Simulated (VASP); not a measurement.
# NdI3 (Pm-3m) in VASP: single point with LDA+U

Aim: the single point of NdI3 with LDA+U.

All numbers are computed with VASP 6.6.1; they aren't measurements. Logs are shortened: lines on timing, memory, paths and dates and some standing lists are left out, and cuts for length are marked.

### 1 The cell of the first run

It takes space group Pm-3m (No. 221, cubic). The conventional cell has a = 6.408 Å, b = 6.408 Å, c = 6.408 Å, α = 90.00°, β = 90.00°, γ = 90.00°. Nd (site symmetry m-3m) has 6 I at 3.20 Å within 4.2 Å. Within 4.2 Å of I (site symmetry 4/mmm) lie 2 Nd at 3.20 Å.

### 2 Single point, LDA+U, collinear spin

File INCAR:

```
SYSTEM = NdI3
ALGO = Normal
EDIFF = 1E-6
ENCUT = 600
GGA = CA
GGA_COMPAT = .False.
ISIF = 2
ISMEAR = 0
ISPIN = 2
LASPH = .True.
LCHARG = .False.
LDAU = .True.
LDAUJ = 0 0
LDAUL = 3 -1
LDAUPRINT = 1
LDAUTYPE = 2
LDAUU = 2 0
LMAXMIX = 6
LORBIT = 11
LREAL = .False.
LWAVE = .False.
MAGMOM = 3.22 -0.08 -0.09 -0.09
NBANDS = 30
NELM = 200
NUPDOWN = 2.7
PREC = Accurate
SIGMA = 0.05
```

File KPOINTS:

```
k-points
0
Gamma
  3 3 3
  0 0 0
```

File POSCAR:

```
NdI3
1.0
    6.4081601700      0.0000000000      0.0000000000
    0.0000000000      6.4081601700      0.0000000000
    0.0000000000      0.0000000000      6.4081601700
Nd I
1 3
Direct
    0.0000000000      0.0000000000      0.0000000000
    0.5000000000      0.0000000000      0.0000000000
    0.0000000000      0.0000000000      0.5000000000
    0.0000000000      0.5000000000      0.0000000000
```

Potentials or basis: VASP PAW PBE potentials, release 64 (Nd, I).

Launch:

```sh
cat potpaw_PBE.64/Nd/POTCAR potpaw_PBE.64/I/POTCAR > POTCAR
mpirun -np 1 vasp_std > vasp.out
```

OUTCAR:

```text
SYSTEM = NdI3
   EDIFF = 1E-6
   ENCUT = 600
   GGA = CA
   ISIF = 2
   ISMEAR = 0
   ISPIN = 2
   LASPH = .True.
   LORBIT = 11
   LREAL = .False.
   NELM = 200
   NUPDOWN = 2.7
   PREC = Accurate

 ion  position               nearest neighbor table
   1  0.000  0.000  0.000-   2 3.20   3 3.20   4 3.20   3 3.20   4 3.20   2 3.20
   2  0.500  0.000  0.000-   1 3.20   1 3.20
   3  0.000  0.000  0.500-   1 3.20   1 3.20
   4  0.000  0.500  0.000-   1 3.20   1 3.20

  LATTYP: Found a simple cubic cell.
 ALAT       =     6.4081601700

  Lattice vectors:

 A1 = (   6.4081601700,   0.0000000000,   0.0000000000)
 A2 = (   0.0000000000,   6.4081601700,   0.0000000000)
 A3 = (   0.0000000000,   0.0000000000,   6.4081601700)

Analysis of symmetry for initial positions (statically):
=====================================================================
 Subroutine PRICEL returns:
 Original cell was already a primitive cell.

 Routine SETGRP: Setting up the symmetry group for a
 simple cubic supercell.

 Subroutine GETGRP returns: Found 48 space group operations
 (whereof 48 operations were pure point group operations)
 out of a pool of 48 trial point group operations.

The static configuration has the point symmetry O_h .

Analysis of symmetry for dynamics (positions and initial velocities):
=====================================================================
 Subroutine PRICEL returns:
 Original cell was already a primitive cell.

 Routine SETGRP: Setting up the symmetry group for a
 simple cubic supercell.

 Subroutine GETGRP returns: Found 48 space group operations
 (whereof 48 operations were pure point group operations)
 out of a pool of 48 trial point group operations.

The dynamic configuration has the point symmetry O_h .

Analysis of structural, dynamic, and magnetic symmetry:
=====================================================================
 Subroutine PRICEL returns:
 Original cell was already a primitive cell.

 Routine SETGRP: Setting up the symmetry group for a
 simple cubic supercell.

[... 170 lines left out ...]
  o =  0.9713  v =  0.6124 -0.0000 -0.7906 -0.0000 -0.0000 -0.0000 -0.0000  0.0000  0.0000  0.0000  0.0000  0.0000  0.0000  0.0000      0.0000  0.0000  0.0000  0.0000  0.0000  0.0000  0.0000  0.0000  0.0000  0.0000  0.0000  0.0000  0.0000  0.0000
  o =  0.9713  v = -0.0000 -0.0000  0.0000 -0.0000 -0.7906 -0.0000 -0.6124  0.0000  0.0000  0.0000  0.0000  0.0000  0.0000  0.0000      0.0000  0.0000  0.0000  0.0000  0.0000  0.0000  0.0000  0.0000  0.0000  0.0000  0.0000  0.0000  0.0000  0.0000

 number of electron      34.9999993 magnetization       2.6999970

 Free energy of the ion-electron system (eV)
  ---------------------------------------------------
  ext. energy  EPLUGINS =         0.00000000
  ---------------------------------------------------
  free energy    TOTEN  =       -16.44581437 eV

  energy without entropy =      -16.43124417  energy(sigma->0) =      -16.43852927

 E-fermi :   0.8715     XC(G=0):  -6.4475

 val. band max:       -1.4005620778   @ k =   0.3333   0.3333   0.3333
 cond. band min:      -0.4795418946   @ k =   0.3333   0.3333   0.3333
 fundamental gap:      0.9210201833
 Fermi energy:        -1.3906307153

 spin component 1

 k-point     1 :       0.0000    0.0000    0.0000
  band No.  band energies     occupation
      1     -38.3239      1.00000
      2     -19.5469      1.00000
      3     -19.5469      1.00000
      4     -19.5469      1.00000
      5     -12.5353      1.00000
      6     -12.2922      1.00000
[... 181 lines left out ...]
     28       4.0388      0.00000
     29       4.6334      0.00000
 Fermi energy:         0.8715465449

 spin component 2

 k-point     1 :       0.0000    0.0000    0.0000
  band No.  band energies     occupation
      1     -37.1020      1.00000
      2     -18.6297      1.00000
      3     -18.6297      1.00000
      4     -18.6297      1.00000
      5     -12.5743      1.00000
      6     -12.3363      1.00000
[... 181 lines left out ...]
     28       4.3364      0.00000
     29       4.6842      0.00000
 [bands above 29 left out]

------------------------ aborting loop because EDIFF is reached ----------------------------------------

  FORCE on cell =-STRESS in cart. coord.  units (eV):
  Direction    XX          YY          ZZ          XY          YZ          ZX
  --------------------------------------------------------------------------------------
  -------------------------------------------------------------------------------------
  Total       -4.2568458     -4.2567570     -4.2567570     -0.0000000      0.0000000     -0.0000000
  in kB      -25.9178172    -25.9172768    -25.9172768     -0.0000000      0.0000000     -0.0000000
  external PRESSURE =     -25.9174570 kB  Pullay stress =       0.0000000 kB

 VOLUME and BASIS-vectors are now :
 -----------------------------------------------------------------------------
  energy-cutoff  :      600.00
  volume of cell :      263.15
      direct lattice vectors                 reciprocal lattice vectors
     6.408160170  0.000000000  0.000000000     0.156051031  0.000000000  0.000000000
     0.000000000  6.408160170  0.000000000     0.000000000  0.156051031  0.000000000
     0.000000000  0.000000000  6.408160170     0.000000000  0.000000000  0.156051031

 POSITION                                       TOTAL-FORCE (eV/Angst)
 -----------------------------------------------------------------------------------
      0.00000      0.00000      0.00000         0.000000      0.000000      0.000000
      3.20408      0.00000      0.00000         0.000000      0.000000      0.000000
      0.00000      0.00000      3.20408         0.000000      0.000000      0.000000
      0.00000      3.20408      0.00000         0.000000      0.000000      0.000000
 -----------------------------------------------------------------------------------
    total drift:                                0.000000     -0.000000      0.000000

  FREE ENERGIE OF THE ION-ELECTRON SYSTEM (eV)
  ---------------------------------------------------
  free  energy   TOTEN  =       -16.4458143734 eV

  energy  without entropy=      -16.4312441719  energy(sigma->0) =      -16.43852927

 total charge

# of ion       s       p       d       f       tot
--------------------------------------------------
    1        1.964   5.387   0.353   3.231  10.935
    2        1.501   2.783   0.003   0.000   4.287
    3        1.501   2.783   0.003   0.000   4.287
    4        1.501   2.783   0.003   0.000   4.287
--------------------------------------------------
tot          6.468  13.735   0.363   3.231  23.797

 magnetization (x)

# of ion       s       p       d       f       tot
--------------------------------------------------
    1       -0.006  -0.101   0.025   2.841   2.759
    2       -0.002  -0.057   0.000   0.000  -0.058
    3       -0.002  -0.057   0.000   0.000  -0.058
    4       -0.002  -0.057   0.000   0.000  -0.058
--------------------------------------------------
tot         -0.011  -0.271   0.026   2.841   2.585
```

It took 4.2 min on 1 thread of Intel Xeon 8481C, shared host; peak memory 0.39 GiB.

What came out:

```yaml
Free_energy: -16.4458 eV
Pressure: -2.6 GPa
Net_moment: 2.70 μB per cell
Site_moments: Nd +2.76; I -0.06 μB
Valence_electrons_inside_the_program's_atomic_spheres: Nd 10.94; I 4.29
```

Eigenvalues of the final occupation matrices:
```csv
site,spin,trace,eigenvalues
site 1 f,1,3.04,0.00 0.04 0.04 0.04 0.97 0.97 0.97
site 1 f,2,0.20,0.00 0.00 0.00 0.01 0.01 0.01 0.14
```

Caveat: the magnetic or orbital state may not be the lowest; the PAW data sets were made with another functional, which shifts forces and pressure a little; spin-orbit coupling is left out, which moves the levels of the heavy elements; the total moment is fixed, so each spin has its own Fermi level and the state may be an excited one.
